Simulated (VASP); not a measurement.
OSZICAR of a VASP run on PtTe$_{2}$ (1T layered):

### OSZICAR
```
       N       E                     dE             d eps       ncg     rms          rms(c)
DAV:   1     0.114760152307E+03    0.11476E+03   -0.94938E+03  1500   0.125E+03
DAV:   2    -0.425625281737E+01   -0.11902E+03   -0.11641E+03  1956   0.215E+02
DAV:   3    -0.850441894432E+01   -0.42482E+01   -0.42142E+01  1808   0.444E+01
DAV:   4    -0.855834244796E+01   -0.53924E-01   -0.53888E-01  1919   0.533E+00
DAV:   5    -0.855928474358E+01   -0.94230E-03   -0.94228E-03  1871   0.599E-01    0.134E+01
DAV:   6    -0.830060054625E+01    0.25868E+00   -0.24805E+00  1528   0.145E+01    0.899E+00
DAV:   7    -0.819596290390E+01    0.10464E+00   -0.61393E-01  1521   0.800E+00    0.382E+00
DAV:   8    -0.817275382382E+01    0.23209E-01   -0.64591E-02  1577   0.227E+00    0.100E+00
DAV:   9    -0.817078195665E+01    0.19719E-02   -0.95400E-03  1696   0.911E-01    0.408E-01
DAV:  10    -0.817086798093E+01   -0.86024E-04   -0.12423E-03  1703   0.254E-01    0.798E-02
DAV:  11    -0.817085199873E+01    0.15982E-04   -0.15972E-04  1745   0.105E-01    0.584E-02
DAV:  12    -0.817085231748E+01   -0.31875E-06   -0.94100E-06  1738   0.221E-02
   1 F= -.81708523E+01 E0= -.81711448E+01  d E =-.817085E+01
       N       E                     dE             d eps       ncg     rms          rms(c)
DAV:   1    -0.888912529343E+01   -0.71827E+00   -0.13413E+01  1563   0.322E+01    0.596E+00
DAV:   2    -0.832249360992E+01    0.56663E+00   -0.37922E+00  1528   0.206E+01    0.393E+00
DAV:   3    -0.817025775660E+01    0.15224E+00   -0.51029E-01  1521   0.701E+00    0.185E+00
DAV:   4    -0.814972089078E+01    0.20537E-01   -0.55974E-02  1598   0.140E+00    0.978E-01
DAV:   5    -0.814336613893E+01    0.63548E-02   -0.23364E-02  1710   0.109E+00    0.816E-01
DAV:   6    -0.814329627414E+01    0.69865E-04   -0.60449E-03  1563   0.728E-01    0.362E-01
DAV:   7    -0.814309179770E+01    0.20448E-03   -0.72333E-04  1563   0.256E-01    0.192E-01
DAV:   8    -0.814305486115E+01    0.36937E-04   -0.11341E-04  1682   0.646E-02    0.904E-02
DAV:   9    -0.814305204334E+01    0.28178E-05   -0.80756E-06  1794   0.196E-02    0.260E-02
DAV:  10    -0.814305136406E+01    0.67927E-06   -0.92325E-07   799   0.815E-03
   2 F= -.81430514E+01 E0= -.81431410E+01  d E =0.278010E-01
       N       E                     dE             d eps       ncg     rms          rms(c)
DAV:   1    -0.848299419891E+01   -0.33994E+00   -0.51074E+00  1584   0.201E+01    0.361E+00
DAV:   2    -0.827777731599E+01    0.20522E+00   -0.18955E+00  1535   0.130E+01    0.229E+00
DAV:   3    -0.820105745547E+01    0.76720E-01   -0.21703E-01  1528   0.491E+00    0.776E-01
DAV:   4    -0.819298610875E+01    0.80713E-02   -0.40995E-02  1584   0.115E+00    0.276E-01
DAV:   5    -0.819066655148E+01    0.23196E-02   -0.83427E-03  1682   0.751E-01    0.444E-01
DAV:   6    -0.819083992910E+01   -0.17338E-03   -0.76416E-04  1606   0.238E-01    0.278E-01
DAV:   7    -0.819073374062E+01    0.10619E-03   -0.30297E-04  1556   0.168E-01    0.134E-01
DAV:   8    -0.819073675174E+01   -0.30111E-05   -0.34526E-05  1825   0.404E-02    0.249E-02
DAV:   9    -0.819073379081E+01    0.29609E-05   -0.62774E-06  1591   0.231E-02    0.619E-03
DAV:  10    -0.819073357806E+01    0.21275E-06   -0.11590E-06   757   0.740E-03
   3 F= -.81907336E+01 E0= -.81909620E+01  d E =-.198813E-01
```

Question: Which electronic solver shows in the log?

Answer: It is blocked Davidson (ALGO = Normal, or the opening steps of other solvers). The INCAR had ALGO = Normal.

Question: Can the final energy be trusted as converged?

Answer: The calculation finished and met its thresholds. It stopped with EDIFF = 1E-6, NELM = 100, NSW = 60 and EDIFFG = -0.02 after 3 ionic steps (rev-vdW-DF2, plane waves, VASP's PBE PAW potentials (set 64)). Energy and stress use the plane-wave basis of the starting cell.

The compound is PtTe2 in the 1T layered structure. This run relaxes it. Symmetry was kept, so distortions that lower it aren't found. The start is the result of an earlier pass.
